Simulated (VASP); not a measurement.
Method: LDA (Ceperley-Alder, Perdew-Zunger), VASP's LDA PAW potentials (set 64) (plane waves; VASP).

VASP input:

**KPOINTS**
```
Regular mesh
0
Gamma
14 14 8
0 0 0
```

INCAR:
```
! general
SYSTEM  = Zr
PREC    = Accurate
ENCUT   = 500
LREAL   = .FALSE.   ! projection in real space or not
LASPH   = .TRUE.   ! aspherical one-centre terms

! electronic loop
EDIFF   = 1E-6   ! SCF stop (eV)
NELM    = 100   ! most electronic steps
ALGO    = Normal
LMAXMIX = 4   ! l cut-off of mixed one-centre charges

! smearing
ISMEAR  = 1
SIGMA   = 0.1   ! width (eV)

! ions
IBRION  = 2   ! conjugate gradients
NSW     = 40   ! most ionic steps
ISIF    = 3   ! ions, shape and volume
EDIFFG  = -0.02   ! ionic stop
PSTRESS = 300   ! kbar

! output
LWAVE   = .FALSE.
LCHARG  = .FALSE.
```

File POSCAR:
```
Zr
1
    1.4727403007    -2.5508609099     0.0000000000
    1.4727403007     2.5508609099     0.0000000000
    0.0000000000     0.0000000000     4.9622358186
Zr
2
Direct
  0.3333330000   0.6666670000   0.2500000000
  0.6666670000   0.3333330000   0.7500000000
```

POTCAR, in this order: Zr_sv (LDA.64 set). Program: vasp_std.

The run wrote:

**OSZICAR**
```
...
DAV:  11    -0.182268919523E+02    0.31442E-06   -0.62549E-06  4240   0.288E-02
   1 F= -.11245677E+02 E0= -.11245473E+02  d E =-.112457E+02
       N       E                     dE             d eps       ncg     rms          rms(c)
DAV:   1    -0.231004721317E+02   -0.48736E+01   -0.20034E+02  4408   0.151E+02    0.383E+01
DAV:   2    -0.175431678318E+02    0.55573E+01   -0.14206E+01  3968   0.383E+01    0.809E+00
DAV:   3    -0.166024195061E+02    0.94075E+00   -0.56167E+00  5752   0.192E+01    0.658E+00
DAV:   4    -0.167709202508E+02   -0.16850E+00   -0.53029E-01  5096   0.339E+00    0.260E+00
DAV:   5    -0.168830737896E+02   -0.11215E+00   -0.50170E-01  5672   0.411E+00    0.736E-01
DAV:   6    -0.168794614307E+02    0.36124E-02   -0.16880E-02  5856   0.107E+00    0.261E-01
DAV:   7    -0.168799417213E+02   -0.48029E-03   -0.14062E-03  4800   0.381E-01    0.321E-02
DAV:   8    -0.168799234594E+02    0.18262E-04   -0.31240E-05  4744   0.551E-02    0.105E-02
DAV:   9    -0.168799364521E+02   -0.12993E-04   -0.24326E-05  5448   0.322E-02    0.185E-03
DAV:  10    -0.168799365373E+02   -0.85187E-07   -0.55192E-07  2440   0.666E-03
   2 F= -.11006376E+02 E0= -.11006522E+02  d E =0.239301E+00
       N       E                     dE             d eps       ncg     rms          rms(c)
DAV:   1    -0.203381767430E+02   -0.34582E+01   -0.89105E+01  4264   0.105E+02    0.194E+01
DAV:   2    -0.184245261003E+02    0.19137E+01   -0.93384E+00  4896   0.295E+01    0.716E+00
DAV:   3    -0.177813021399E+02    0.64322E+00   -0.36112E+00  5760   0.155E+01    0.360E+00
DAV:   4    -0.178582192407E+02   -0.76917E-01   -0.26609E-01  4632   0.335E+00    0.150E+00
DAV:   5    -0.179253154568E+02   -0.67096E-01   -0.16150E-01  6288   0.246E+00    0.705E-01
DAV:   6    -0.179286956166E+02   -0.33802E-02   -0.63897E-03  4528   0.699E-01    0.109E-01
DAV:   7    -0.179290073184E+02   -0.31170E-03   -0.49822E-04  5416   0.148E-01    0.566E-02
DAV:   8    -0.179290848373E+02   -0.77519E-04   -0.80982E-05  5512   0.822E-02    0.571E-03
DAV:   9    -0.179290855017E+02   -0.66444E-06   -0.20674E-06  3136   0.114E-02
   3 F= -.11310936E+02 E0= -.11311136E+02  d E =-.652592E-01
       N       E                     dE             d eps       ncg     rms          rms(c)
DAV:   1    -0.179171818802E+02    0.11903E-01   -0.24083E-02  4472   0.170E+00    0.348E-01
DAV:   2    -0.179165799090E+02    0.60197E-03   -0.21713E-03  4512   0.462E-01    0.978E-02
DAV:   3    -0.179164364365E+02    0.14347E-03   -0.76708E-04  5792   0.225E-01    0.601E-02
DAV:   4    -0.179164576928E+02   -0.21256E-04   -0.71759E-05  4656   0.401E-02    0.245E-02
DAV:   5    -0.179164734409E+02   -0.15748E-04   -0.56973E-05  5952   0.457E-02    0.101E-02
DAV:   6    -0.179164735364E+02   -0.95472E-07   -0.20315E-06  2792   0.129E-02
   4 F= -.11311027E+02 E0= -.11311228E+02  d E =-.653505E-01
       N       E                     dE             d eps       ncg     rms          rms(c)
DAV:   1    -0.179093127683E+02    0.71607E-02   -0.81326E-03  4472   0.986E-01    0.201E-01
DAV:   2    -0.179091120302E+02    0.20074E-03   -0.72569E-04  4536   0.269E-01    0.561E-02
DAV:   3    -0.179090648896E+02    0.47141E-04   -0.25791E-04  5768   0.130E-01    0.349E-02
DAV:   4    -0.179090722723E+02   -0.73827E-05   -0.24415E-05  4280   0.234E-02    0.144E-02
DAV:   5    -0.179090779136E+02   -0.56414E-05   -0.20146E-05  5832   0.279E-02    0.611E-03
DAV:   6    -0.179090779340E+02   -0.20340E-07   -0.68133E-07  2184   0.803E-03
   5 F= -.11311006E+02 E0= -.11311206E+02  d E =-.653293E-01
       N       E                     dE             d eps       ncg     rms          rms(c)
DAV:   1    -0.179141640650E+02   -0.50862E-02   -0.61773E-01  3872   0.746E+00    0.596E-01
DAV:   2    -0.179059541449E+02    0.82099E-02   -0.19944E-02  4320   0.115E+00    0.267E-01
DAV:   3    -0.179036324258E+02    0.23217E-02   -0.89322E-03  4912   0.702E-01    0.557E-02
DAV:   4    -0.179036508797E+02   -0.18454E-04   -0.15885E-04  4880   0.117E-01    0.264E-02
DAV:   5    -0.179036530004E+02   -0.21208E-05   -0.14177E-05  5192   0.286E-02    0.609E-03
DAV:   6    -0.179036529595E+02    0.40950E-07   -0.21044E-07  2288   0.470E-03
   6 F= -.11313033E+02 E0= -.11313127E+02  d E =-.202718E-02
       N       E                     dE             d eps       ncg     rms          rms(c)
DAV:   1    -0.179222488770E+02   -0.18596E-01   -0.17496E+00  3872   0.125E+01    0.101E+00
DAV:   2    -0.178989912267E+02    0.23258E-01   -0.56810E-02  4312   0.191E+00    0.453E-01
DAV:   3    -0.178923452513E+02    0.66460E-02   -0.25539E-02  4856   0.118E+00    0.911E-02
DAV:   4    -0.178923995080E+02   -0.54257E-04   -0.47358E-04  5024   0.197E-01    0.450E-02
DAV:   5    -0.178924059871E+02   -0.64791E-05   -0.38363E-05  5168   0.464E-02    0.101E-02
DAV:   6    -0.178924059510E+02    0.36088E-07   -0.54999E-07  2608   0.765E-03
   7 F= -.11315087E+02 E0= -.11315401E+02  d E =-.408105E-02
       N       E                     dE             d eps       ncg     rms          rms(c)
DAV:   1    -0.179875643484E+02   -0.95158E-01   -0.70595E+00  3912   0.251E+01    0.209E+00
DAV:   2    -0.178891240722E+02    0.98440E-01   -0.23225E-01  4352   0.379E+00    0.933E-01
DAV:   3    -0.178608718548E+02    0.28252E-01   -0.10720E-01  4872   0.241E+00    0.186E-01
DAV:   4    -0.178611194447E+02   -0.24759E-03   -0.21476E-03  5168   0.400E-01    0.974E-02
DAV:   5    -0.178611493375E+02   -0.29893E-04   -0.16010E-04  5064   0.963E-02    0.187E-02
DAV:   6    -0.178611495727E+02   -0.23519E-06   -0.24477E-06  3656   0.160E-02
   8 F= -.11313351E+02 E0= -.11313438E+02  d E =-.234447E-02
       N       E                     dE             d eps       ncg     rms          rms(c)
DAV:   1    -0.179498382859E+02   -0.88689E-01   -0.36924E+00  3888   0.182E+01    0.154E+00
DAV:   2    -0.178992139349E+02    0.50624E-01   -0.12097E-01  4352   0.283E+00    0.675E-01
DAV:   3    -0.178848035447E+02    0.14410E-01   -0.54549E-02  4800   0.175E+00    0.150E-01
DAV:   4    -0.178849368737E+02   -0.13333E-03   -0.10012E-03  4864   0.286E-01    0.717E-02
DAV:   5    -0.178849563517E+02   -0.19478E-04   -0.11310E-04  5304   0.763E-02    0.158E-02
DAV:   6    -0.178849556660E+02    0.68573E-06   -0.18810E-06  3280   0.127E-02
   9 F= -.11315415E+02 E0= -.11315761E+02  d E =-.440867E-02
       N       E                     dE             d eps       ncg     rms          rms(c)
DAV:   1    -0.179157732704E+02   -0.30817E-01   -0.11492E-01  4464   0.371E+00    0.762E-01
DAV:   2    -0.179128981171E+02    0.28752E-02   -0.10303E-02  4552   0.101E+00    0.215E-01
DAV:   3    -0.179122149374E+02    0.68318E-03   -0.36440E-03  5800   0.491E-01    0.131E-01
DAV:   4    -0.179123168192E+02   -0.10188E-03   -0.33485E-04  4656   0.880E-02    0.535E-02
DAV:   5    -0.179123930008E+02   -0.76182E-04   -0.27133E-04  5952   0.100E-01    0.229E-02
DAV:   6    -0.179123936995E+02   -0.69873E-06   -0.10719E-05  3848   0.283E-02    0.546E-03
DAV:   7    -0.179123939403E+02   -0.24076E-06   -0.51212E-07  2032   0.876E-03
  10 F= -.11315212E+02 E0= -.11315556E+02  d E =0.202868E-03
       N       E                     dE             d eps       ncg     rms          rms(c)
DAV:   1    -0.178935347568E+02    0.18859E-01   -0.66332E-02  4464   0.282E+00    0.584E-01
DAV:   2    -0.178918704017E+02    0.16644E-02   -0.59026E-03  4504   0.766E-01    0.162E-01
DAV:   3    -0.178914804553E+02    0.38995E-03   -0.20787E-03  5816   0.371E-01    0.100E-01
DAV:   4    -0.178915389476E+02   -0.58492E-04   -0.19097E-04  4616   0.654E-02    0.409E-02
DAV:   5    -0.178915826828E+02   -0.43735E-04   -0.15931E-04  5960   0.764E-02    0.171E-02
DAV:   6    -0.178915829679E+02   -0.28519E-06   -0.59121E-06  3552   0.215E-02
  11 F= -.11315436E+02 E0= -.11315782E+02  d E =-.207527E-04
```

### OUTCAR
```
------------------------ aborting loop because EDIFF is reached ----------------------------------------
  FORCE on cell =-STRESS in cart. coord.  units (eV):
  Direction    XX          YY          ZZ          XY          YZ          ZX
  --------------------------------------------------------------------------------------
  Total        6.5750428      6.5750414      6.5683500      0.0000000      0.0000000      0.0000000
  in kB      299.9496142    299.9495486    299.6442910      0.0000000      0.0000000      0.0000000
  external PRESSURE =      -0.1521821 kB  Pullay stress =     300.0000000 kB
  volume of cell :       35.12
      direct lattice vectors                 reciprocal lattice vectors
     1.428055708 -2.473464771  0.000000000     0.350126397 -0.202145592  0.000000000
     1.428055708  2.473464771 -0.000000000     0.350126397  0.202145592  0.000000000
    -0.000000000 -0.000000000  4.971414641     0.000000000  0.000000000  0.201149989
 POSITION                                       TOTAL-FORCE (eV/Angst)
 -----------------------------------------------------------------------------------
      1.42806      0.82449      1.24285        -0.000000     -0.000000     -0.000000
      1.42806     -0.82449      3.72856         0.000000      0.000000      0.000000
 -----------------------------------------------------------------------------------
    total drift:                                0.000063      0.001021     -0.000015
  FREE ENERGIE OF THE ION-ELECTRON SYSTEM (eV)
  ---------------------------------------------------
  free  energy   TOTEN  =       -17.8915829679 eV

  energy  without entropy=      -17.8926217387  energy(sigma->0) =      -17.89192922
  enthalpy is  TOTEN    =       -11.3154356514 eV   P V=        6.5761473165

 reached required accuracy - stopping structural energy minimisation
```
(Selected blocks of OUTCAR.)

File CONTCAR:
```
Zr
   1.00000000000000
     1.4280557076097466   -2.4734647712495863    0.0000000000000000
     1.4280557076097466    2.4734647712495863   -0.0000000000000000
    -0.0000000000000000   -0.0000000000000000    4.9714146409876161
  Zr
     2
Direct
     0.3333330000000032    0.6666669999999968    0.2500000000000000
     0.6666669999999968    0.3333330000000032    0.7500000000000000
```

Energy and stress use the plane-wave basis of the starting cell.

The crystal is elemental Zr in the hcp structure. This run relaxes it under an external pressure of 30 GPa. hcp isn't the stable phase there: under compression, zirconium turns into the omega phase and then into bcc. Symmetry was kept, so distortions that lower it aren't found.
